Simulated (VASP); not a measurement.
```
Te
1.0
    4.78046     0.00000     0.00000
   -2.39023     4.14000     0.00000
    0.00000     0.00000    16.00000
Te
2
Direct
  0.00000   0.00000   0.50000
  0.66667   0.33333   0.50000
```

Computed with r2SCAN meta-GGA, VASP's PBE PAW potentials (set 64) (plane waves; VASP 6.6.1). Settings: 400 eV cut-off, 6×6×1 Γ-centred mesh, Gaussian smearing of 0.050 eV, potentials Te.

The cell holds a hypothetical flat honeycomb sheet of Te and a wide vacuum, so values per volume refer to the whole cell. The run has no spin polarisation, and symmetry keeps the sheet flat. The fixed volume ties the vacuum height to the sheet's area, so the change in c has no physical meaning.

The ions and cell shape at fixed volume are relaxed. What does this cell relax into?

```
Te
1.0
    5.07381     0.00000     0.00000
   -2.53690     4.39405     0.00000
    0.00000     0.00000    14.20337
Te
2
Direct
  0.00000   0.00000   0.50000
  0.66667   0.33333   0.50000
```

How much energy does the relaxation gain?

The energy (σ→0) changes by -155.1 meV/atom, in 4 ionic steps.

| step | E(σ→0) (eV) | max force (eV/Å) | pressure (GPa) | volume (Å³) |
|---|---|---|---|---|
| 1 | -49.4080 | 0.000 | 1.91 | 316.66 |
| 2 | -49.7061 | 0.000 | 0.34 | 316.66 |
| 3 | -49.7182 | 0.000 | 0.03 | 316.66 |
| 4 | -49.7182 | 0.000 | 0.00 | 316.66 |

The forces are zero by symmetry at every step, so they don't show that the flat sheet is stable against buckling.
